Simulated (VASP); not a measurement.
These are r2SCAN meta-GGA, VASP's PBE PAW potentials (set 64) (plane waves; VASP) values and carry that method's errors.

Gaps are without spin-orbit coupling.

```
Item                                                   Value
---------------------------------------------  -------------
volume per atom                                22.32 Å³/atom
band gap (over mesh and band path)                   3.55 eV
smallest direct gap (over mesh and band path)        3.71 eV
```

Problem. Which relaxed crystal gives these values?
A) SnO2, Pnnm (58)
B) SiS2, I-42d (122)
C) Al3GaN4, P-43m (215)
D) BeBr2, Ibam (72)

Solution. B, SiS2, I-42d (122)
